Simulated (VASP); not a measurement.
Level of theory: RPBE GGA, VASP's PBE PAW potentials (set 64) (plane waves; VASP 6.6.1).

VASP ran on this input.

**KPOINTS**
```
Automatic mesh
0
Gamma
10 10 10
0 0 0
```

POSCAR:
```
HgSe
1
    0.0000000000     3.1486673833     3.1486673833
    3.1486673833     0.0000000000     3.1486673833
    3.1486673833     3.1486673833     0.0000000000
Hg Se
1 1
Direct
  0.0000000000   0.0000000000   0.0000000000
  0.2500000000   0.2500000000   0.2500000000
```

**INCAR**
```
! general
SYSTEM  = HgSe
PREC    = Accurate
ENCUT   = 520   ! plane-wave cut-off (eV)
LREAL   = .FALSE.
LASPH   = .TRUE.   ! aspherical one-centre terms

! electronic loop
EDIFF   = 1E-7
NELM    = 100
ALGO    = Normal   ! blocked Davidson
LMAXMIX = 6   ! l cut-off of mixed one-centre charges

! smearing
ISMEAR  = 1
SIGMA   = 0.1   ! width (eV)

! functional
GGA     = RP   ! RPBE

! ions
ISIF    = 2

! output
LWAVE   = .FALSE.
LCHARG  = .FALSE.
```

POTCAR, in this order: Hg Se (PBE.64 set). Program: vasp_std.

What will the output report for the number of irreducible k-points (NKPTS), largest plane-wave count, number of space-group operations, FFT grid (NGX, NGY, NGZ)?

```
Property                                       Value
--------------------------------------  ------------
number of irreducible k-points (NKPTS)            47
largest plane-wave count                        1701
number of space-group operations                  24
FFT grid (NGX, NGY, NGZ)                36 × 36 × 36
```

The compound is HgSe in the zinc blende structure. This cell is one point of a volume scan, at 0.97 of the reference volume.
